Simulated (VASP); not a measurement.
A run of VASP 6.6.1 is set up as follows.

File INCAR:

```
SYSTEM = Li3Mg
PREC     = Accurate       ! precision mode
ENCUT    = 600            ! plane-wave cutoff, eV
EDIFF    = 1E-7           ! SCF threshold, eV
ISMEAR   = -1             ! smearing method
SIGMA    = 0.1            ! smearing width, eV
LREAL    = .FALSE.        ! projectors in reciprocal space
LASPH    = .TRUE.         ! aspherical terms in the spheres
NELM     = 60             ! most SCF steps
ALGO     = Normal         ! electronic algorithm
ISIF     = 8              ! what is computed and relaxed
LWAVE    = .FALSE.        ! write WAVECAR
LCHARG   = .FALSE.        ! write CHGCAR
GGA      = PS             ! functional
IBRION   = 2              ! ionic algorithm
NSW      = 80             ! ionic steps
EDIFFG   = -0.01          ! ionic threshold
```

File KPOINTS:

```
Automatic mesh
0
G
  6 6 6
  0 0 0
```

File POSCAR:

```
Li3Mg
1.0
    4.4475000000      0.0000000000      0.0000000000
    0.0000000000      4.4475000000      0.0000000000
    0.0000000000      0.0000000000      4.4475000000
Li Mg
3 1
Direct
    0.0000000000      0.0000000000      0.0000000000
    0.0000000000      0.5000000000      0.5000000000
    0.5000000000      0.0000000000      0.5000000000
    0.5000000000      0.5000000000      0.0000000000
```

Potentials or basis: VASP PAW PBE potentials, release 64 (Li_sv, Mg).

Launch:

```console
$ cat potpaw_PBE.64/Li_sv/POTCAR potpaw_PBE.64/Mg/POTCAR > POTCAR
$ mpirun -np 1 vasp_std > vasp.out
```

(1) What does it give for the space group after relaxing (to 0.05 Å)?

(2) Estimate the relaxed cell.

(3) Estimate the relaxed volume.

Answers

(1) Pm-3m (No. 221).

(2) a = 4.296 Å, b = 4.296 Å, c = 4.296 Å, α = 90.00°, β = 90.00°, γ = 90.00°.

(3) 19.82 Å³/atom.

Caveat: the cutoff is under 1.25 times the usual one of these potentials, so pressure, stress and relaxed cells hold a basis-set (Pulay) error; the PAW data sets were made with another functional, which shifts forces and pressure a little.

Cost: the PBEsol cell relaxation behind this (4 atoms in its input) took 74 s of wall time on one MPI rank of AMD EPYC 7R43 (Zen 3). The host was shared with other jobs, which can slow a run.
